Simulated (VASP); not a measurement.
# HC4 in VASP: settings compared

HC4 is run at these levels: PBEsol, revPBE+D3(BJ); tasks: single point.

All numbers are computed with VASP 6.6.1; they aren't measurements. Logs are shortened: lines on timing, memory, paths and dates and some standing lists are left out, and cuts for length are marked.

### Step 1. The cell of the first run

The cell holds a slab with vacuum, 20 atoms: a = 2.513 Å, b = 3.554 Å, c = 24.295 Å, α = 90.00°, β = 90.00°, γ = 90.00°.

### Step 2. Single point, PBEsol

INCAR

```
ALGO = Normal
EDIFF = 1E-6
ENCUT = 520
GGA = PS
ISIF = 2
ISMEAR = -1
LASPH = True
LCHARG = False
LREAL = Auto
LWAVE = False
NBANDS = 50
NELECT = 62.0
NELM = 60
PREC = Accurate
SIGMA = 0.05
```

KPOINTS

```
k-points
0
Gamma
  1 1 2
```

POSCAR

```
HC4
1.0
    1.7769010000     -1.7769010000      0.0000000000
    0.0000000000      0.0000000000      3.5538030000
  -17.1793100000    -17.1793100000      0.0000000000
C H
16 4
Direct
    0.9634140000      0.9780430000      0.5230400000
    0.0321450000      0.9982460000      0.3254560000
    0.0270860000      0.2658010000      0.6832550000
    0.0552490000      0.2218220000      0.4760500000
    0.0372440000      0.0118800000      0.6285270000
    0.9839560000      0.9963630000      0.4249880000
    0.9918310000      0.2521730000      0.5746070000
    0.9860830000      0.2123630000      0.3726610000
    0.4895110000      0.4681320000      0.6810270000
    0.5376170000      0.4843920000      0.4756250000
    0.4833700000      0.7580140000      0.6334280000
    0.4912290000      0.7541330000      0.4183080000
    0.5083400000      0.4708450000      0.5834770000
    0.4962230000      0.4840260000      0.3688440000
    0.4575150000      0.7450850000      0.5195360000
    0.5225690000      0.7335460000      0.3210560000
    0.0216160000      0.1658810000      0.2813590000
    0.0274350000      0.0477020000      0.7184530000
    0.4777470000      0.7062570000      0.7157930000
    0.5155080000      0.5646670000      0.2816990000
```

Potentials or basis: VASP PAW PBE potentials, release 64 (C, H).

Started as:

```bash
> cat potpaw_PBE.64/C/POTCAR potpaw_PBE.64/H/POTCAR > POTCAR
> mpirun -np 1 vasp_std > vasp.out
```

OUTCAR:

```text
EDIFF = 1E-6
   ENCUT = 520
   GGA = PS
   ISIF = 2
   ISMEAR = -1
   LASPH = True
   LREAL = Auto
   NELECT = 62.0
   NELM = 60
   PREC = Accurate

 ion  position               nearest neighbor table
   1  0.963  0.978  0.523-   4 1.45  15 1.49  15 1.52   7 1.59
   2  0.032  0.998  0.325-  17 1.23   8 1.38  16 1.55  16 1.59
   3  0.027  0.266  0.683-  18 1.15   9 1.37   9 1.53   5 1.61
   4  0.055  0.222  0.476-   1 1.45   6 1.49  10 1.53  10 1.60
   5  0.037  0.012  0.629-  11 1.44   7 1.57   3 1.61  11 1.66
   6  0.984  0.996  0.425-   8 1.49   4 1.49  12 1.52  12 1.55
[... 8 lines left out ...]
  15  0.458  0.745  0.520-  10 1.43   1 1.49   1 1.52  13 1.84
  16  0.523  0.734  0.321-  20 1.13  14 1.46   2 1.55   2 1.59
  17  0.022  0.166  0.281-   2 1.23
  18  0.027  0.048  0.718-   3 1.15
  19  0.478  0.706  0.716-   9 1.20
  20  0.516  0.565  0.282-  16 1.13

  LATTYP: Found a simple orthorhombic cell.
 ALAT       =     2.5129174932
 B/A-ratio  =     1.4142139603
 C/A-ratio  =     9.6681300759

  Lattice vectors:

 A1 = (   1.7769010000,  -1.7769010000,   0.0000000000)
 A2 = (   0.0000000000,   0.0000000000,   3.5538030000)
 A3 = ( -17.1793100000, -17.1793100000,   0.0000000000)

Analysis of symmetry for initial positions (statically):
=====================================================================
 Subroutine PRICEL returns:
 Original cell was already a primitive cell.

 Routine SETGRP: Setting up the symmetry group for a
 simple orthorhombic supercell.

 Subroutine GETGRP returns: Found  1 space group operations
 (whereof  1 operations were pure point group operations)
 out of a pool of  8 trial point group operations.

The static configuration has the point symmetry C_1 .

Analysis of symmetry for dynamics (positions and initial velocities):
=====================================================================
 Subroutine PRICEL returns:
 Original cell was already a primitive cell.

 Routine SETGRP: Setting up the symmetry group for a
 simple orthorhombic supercell.

 Subroutine GETGRP returns: Found  1 space group operations
 (whereof  1 operations were pure point group operations)
 out of a pool of  8 trial point group operations.

The dynamic configuration has the point symmetry C_1 .

 Subroutine INISYM returns: Found  1 space group operations
 (whereof  1 operations are pure point group operations),
 and found     1 'primitive' translations

----------------------------------------------------------------------------------------

                                     Primitive cell

  volume of cell :     216.9663

  direct lattice vectors                    reciprocal lattice vectors
     1.776901000 -1.776901000  0.000000000     0.281388777 -0.281388777  0.000000000
     0.000000000  0.000000000  3.553803000     0.000000000  0.000000000  0.281388698
   -17.179310000-17.179310000  0.000000000    -0.029104778 -0.029104778  0.000000000

  length of vectors
     2.512917493  3.553803000 24.295213194     0.397943825  0.281388698  0.041160371

  position of ions in fractional coordinates (direct lattice)
     0.963414000  0.978043000  0.523040000
     0.032145000  0.998246000  0.325456000
     0.027086000  0.265801000  0.683255000
     0.055249000  0.221822000  0.476050000
     0.037244000  0.011880000  0.628527000
     0.983956000  0.996363000  0.424988000
[... 12 lines left out ...]
     0.477747000  0.706257000  0.715793000
     0.515508000  0.564667000  0.281699000

  ion indices of the primitive-cell ions
   primitive index   ion index
                 1           1
                 2           2
                 3           3
                 4           4
                 5           5
                 6           6
[... 12 lines left out ...]
                19          19
                20          20

----------------------------------------------------------------------------------------

 KPOINTS: k-points

Automatic generation of k-mesh.
 Grid dimensions read from file:
 generate k-points for:    1    1    2

 Generating k-lattice:

  Cartesian coordinates                     Fractional coordinates (reciprocal lattice)
     0.281388777 -0.281388777  0.000000000     1.000000000  0.000000000  0.000000000
     0.000000000  0.000000000  0.281388698     0.000000000  1.000000000  0.000000000
    -0.014552389 -0.014552389  0.000000000     0.000000000  0.000000000  0.500000000

  Length of vectors
     0.397943825  0.281388698  0.020580186

  Shift w.r.t. Gamma in fractional coordinates (k-lattice)
     0.000000000  0.000000000  0.000000000

 Subroutine IBZKPT returns following result:
 ===========================================

 Found      2 irreducible k-points:

 Following reciprocal coordinates:
            Coordinates               Weight
  0.000000  0.000000  0.000000      1.000000
  0.000000  0.000000  0.500000      1.000000
   k-points           NKPTS =      2   k-points in BZ     NKDIM =      2   number of bands    NBANDS=     50
   number of dos      NEDOS =    301   number of ions     NIONS =     20
   total plane-waves  NPLWV = 107520
   dimension x,y,z NGX =    20 NGY =   28 NGZ =  192
   dimension x,y,z NGXF=    40 NGYF=   56 NGZF=  384
   ions per type =              16   4
   NGX,Y,Z   is equivalent  to a cutoff of  13.23, 13.10, 13.14 a.u.
   NGXF,Y,Z  is equivalent  to a cutoff of  26.46, 26.20, 26.28 a.u.
 SYSTEM =  unknown system
   PREC   = accura    normal or accurate (medium, high low for compatibility)
   ISTART =      0    job   : 0-new  1-cont  2-samecut
   ICHARG =      2    charge: 1-file 2-atom 10-const
   ISPIN  =      1    spin polarized calculation?
   LNONCOLLINEAR =      F non collinear calculations
   LSORBIT =      F    spin-orbit coupling
   LASPH  =      T    aspherical Exc in radial PAW
   ENCUT  =  520.0 eV  38.22 Ry    6.18 a.u.   4.67  6.61 45.17*2*pi/ulx,y,z
   NELM   =     60;   NELMIN=  2; NELMDL= -5     # of ELM steps
   EDIFF  = 0.1E-05   stopping-criterion for ELM
   LREAL  =      T    real-space projection
   EDIFFG = 0.1E-04   stopping-criterion for IOM
   NSW    =      0    number of steps for IOM
   IBRION =     -1    ionic relax: 0-MD 1-quasi-New 2-CG
   NFREE  =      0    steps in history (QN), initial steepest desc. (CG)
   ISIF   =      2    stress and relaxation
   ISYM   =      2    0-nonsym 1-usesym 2-fastsym
   POTIM  = 0.5000    time-step for ionic-motion
   TEBEG  =    0.0;   TEEND  =   0.0 temperature during run
   PSTRESS=    0.0 pullay stress
   NELECT =      62.0000    total number of electrons
   NUPDOWN=      -1.0000    fix difference up-down
   EMIN   =  10.00;   EMAX   =-10.00  energy-range for DOS
   EFERMI =   0.00;   METHOD = LEGACY
   ISMEAR =    -1;   SIGMA  =   0.05  broadening in eV -4-tet -1-fermi 0-gaus
   EFERMI_NEDOS =   21; number of points for ismear=-14 and -15
   IALGO  =     38    algorithm
   IMIX   =      4    mixing-type and parameters
     AMIX     =   0.40;   BMIX     =  1.00
     AMIX_MAG =   1.60;   BMIX_MAG =  1.00
  volume/ion in A,a.u.               =      10.85        73.21
  Fermi-wavevector in a.u.,A,eV,Ry     =   1.078304  2.037699 15.820037  1.162740
  Thomas-Fermi vector in A             =   2.214239
   LORBIT       =      0    0 simple, 1 ext, 2 COOP (PROOUT), +10 PAW based schemes
   GGA     = PS    functional components
   LHFCALC =     F    Hartree Fock is set to
   AEXX    =    0.0000 exact exchange contribution
   IVDW    =     0    specifies the selected vdW correction
   LEPSILON=     F    determine dielectric tensor
   LRPA    =     F    only Hartree local field effects (RPA)
 non-spin polarized calculation
  energy-cutoff  :      520.00
  volume of cell :      216.97
 maximum number of plane-waves:      5851
 NGX is ok and might be reduce to    18
   NGX =  9   NGY = 13   NGZ = 91

 number of electron      61.9999997 magnetization

 Free energy of the ion-electron system (eV)
  ---------------------------------------------------
  ext. energy  EPLUGINS =         0.00000000
  ---------------------------------------------------
  free energy    TOTEN  =       -11.18174634 eV

  energy without entropy =      -11.08280784  energy(sigma->0) =      -11.13227709

 E-fermi : -42.5995     XC(G=0):  -6.0748

 val. band max:      -42.6701502006   @ k =   0.0000   0.0000   0.0000
 cond. band min:     -42.5287565698   @ k =   0.0000   0.0000   0.5000
 fundamental gap:      0.1413936309
 Fermi energy:       -42.5994659100

 k-point     1 :       0.0000    0.0000    0.0000
  band No.  band energies     occupation
      1     -64.4842      2.00000
      2     -63.4945      2.00000
      3     -62.4091      2.00000
      4     -60.0402      2.00000
      5     -58.4219      2.00000
      6     -56.0623      2.00000
[... 35 lines left out ...]
     42     -35.6559      0.00000
     43     -35.2807      0.00000

 k-point     2 :       0.0000    0.0000    0.5000
  band No.  band energies     occupation
      1     -64.4842      2.00000
      2     -63.4945      2.00000
      3     -62.4091      2.00000
      4     -60.0402      2.00000
      5     -58.4219      2.00000
      6     -56.0623      2.00000
[... 35 lines left out ...]
     42     -35.6559      0.00000
     43     -35.2807      0.00000
 [bands above 43 left out]

------------------------ aborting loop because EDIFF is reached ----------------------------------------

  FORCE on cell =-STRESS in cart. coord.  units (eV):
  Direction    XX          YY          ZZ          XY          YZ          ZX
  --------------------------------------------------------------------------------------
  -------------------------------------------------------------------------------------
  Total      -27.4005234    -41.6578181    129.6146299    -93.4375218      4.2752298      3.1371677
  in kB     -202.3378573   -307.6201698    957.1330503   -689.9849212     31.5702304     23.1662652
  external PRESSURE =     149.0583411 kB  Pullay stress =       0.0000000 kB

 VOLUME and BASIS-vectors are now :
 -----------------------------------------------------------------------------
  energy-cutoff  :      520.00
  volume of cell :      216.97
      direct lattice vectors                 reciprocal lattice vectors
     1.776901000 -1.776901000  0.000000000     0.281388777 -0.281388777  0.000000000
     0.000000000  0.000000000  3.553803000     0.000000000  0.000000000  0.281388698
   -17.179310000-17.179310000  0.000000000    -0.029104778 -0.029104778  0.000000000

 POSITION                                       TOTAL-FORCE (eV/Angst)
 -----------------------------------------------------------------------------------
     -7.27358    -10.69736      3.47577        -5.366393     -1.753338     -5.221163
     -5.53399     -5.64823      3.54757         3.919617      1.364127     -4.348224
    -11.68972    -11.78598      0.94460        -8.055992      3.496902      8.523730
     -8.08004     -8.27638      0.78831         3.415540      3.786571      7.431763
    -10.73148    -10.86384      0.04222        -3.569690      0.512472     -7.720763
     -5.55261     -9.04939      3.54088         1.134694     -1.469158     -5.453718
[... 12 lines left out ...]
    -11.44792    -13.14574      2.50990        -9.640916     -9.668551      3.870634
     -3.92339     -5.75540      2.00672        11.105043      9.870581     -3.671303
 -----------------------------------------------------------------------------------
    total drift:                                0.009116     -0.005708     -0.005107

  FREE ENERGIE OF THE ION-ELECTRON SYSTEM (eV)
  ---------------------------------------------------
  free  energy   TOTEN  =       -11.1817463360 eV

  energy  without entropy=      -11.0828078424  energy(sigma->0) =      -11.13227709
```

It took 77 s on 1 thread of Intel Xeon Platinum 8259CL at 2.50GHz (Skylake/Cascade Lake), shared host; peak memory 0.3 GiB.

What came out:

| Quantity | Value |
| --- | --- |
| Free energy | -11.1817 eV |
| Largest force | 15.305 eV/Å |

Forces in eV/Å, atoms in the order of the input:
```
C   -5.366 -1.753 -5.221
C    3.920  1.364 -4.348
C   -8.056  3.497  8.524
C    3.416  3.787  7.432
C   -3.570  0.512 -7.721
C    1.135 -1.469 -5.454
C   -0.491 -1.179  4.208
C    0.648  2.680  5.702
C    4.299 -6.961 -9.159
C    2.412 -1.512 -5.397
C    4.208 -1.335  5.545
C   -3.600 -0.158  1.308
C    1.407  2.747 -2.787
C   -2.086 -2.131 -1.471
C   -2.468 -1.962  5.336
C    1.719  2.937  4.683
H   10.487  9.992  2.093
H   -9.476 -9.258 -3.471
H   -9.641 -9.669  3.871
H   11.105  9.871 -3.671
```

Caveat: the k points lie up to 2.50 Å⁻¹ apart; the cell carries a net charge on a neutralising background, which shifts energy and pressure; the cell is charged against a uniform background, so pressure and absolute levels hang on convention; the PAW data sets were made with another functional, which shifts forces and pressure a little.

### Step 3. Single point, PBEsol

INCAR: that of step 2 with these lines changed.

```diff
@@ -11,3 +11,2 @@
 NBANDS = 50
-NELECT = 62.0
 NELM = 60
```

KPOINTS

```
k-points
0
Gamma
  4 3 1
```

POSCAR is that of step 2.

Potentials or basis: VASP PAW PBE potentials, release 64 (C, H).

Started as:

```bash
> cat potpaw_PBE.64/C/POTCAR potpaw_PBE.64/H/POTCAR > POTCAR
> mpirun -np 1 vasp_std > vasp.out
```

It took 2.5 min on 1 thread of Intel Xeon Platinum 8259CL at 2.50GHz (Skylake/Cascade Lake), shared host; peak memory 0.32 GiB.

Results (log left out):

| Quantity | Value |
| --- | --- |
| Free energy | -162.6245 eV |
| Largest force | 8.811 eV/Å |
| Band gap on the k mesh | 1.37 eV, direct |

Forces in eV/Å, atoms in the order of the input:
```
C   -0.370 -2.253  1.001
C    4.073  5.823 -4.521
C   -2.339  4.005 -4.595
C   -0.989  4.072  3.503
C   -4.416  1.696 -1.703
C    3.061  0.643 -1.624
C   -1.310 -3.545 -2.869
C   -0.275 -1.737  6.678
C    1.146 -4.914  7.223
C    1.438  3.257 -1.219
C    4.752 -0.630 -2.487
C   -2.654 -3.012 -2.949
C    2.014  5.011  4.125
C   -1.566 -1.781 -1.035
C   -2.160 -5.956 -0.503
C    0.799  0.897  1.821
H   -1.723 -1.797 -0.928
H    0.384  0.606  1.149
H    0.418 -0.082 -1.952
H   -0.280 -0.304  0.884
```

Levels at points of the mesh, in eV from the valence-band top:
| k point | band 30 | band 31 | band 32 | band 33 | band 34 | band 35 | band 36 | band 37 | band 38 | band 39 |
| --- | --- | --- | --- | --- | --- | --- | --- | --- | --- | --- |
| (0.00, 0.00, 0.00) | -2.11 | -1.56 | -1.33 | -0.30 | 0.00 | 1.37 | 1.69 | 2.89 | 3.17 | 3.59 |
| (0.50, 0.00, 0.00) | -5.79 | -5.50 | -4.83 | -4.27 | -3.13 | 2.97 | 3.59 | 3.80 | 4.24 | 4.37 |

Caveat: the k points lie up to 0.63 Å⁻¹ apart; the PAW data sets were made with another functional, which shifts forces and pressure a little.

[end of part 1 of 2]
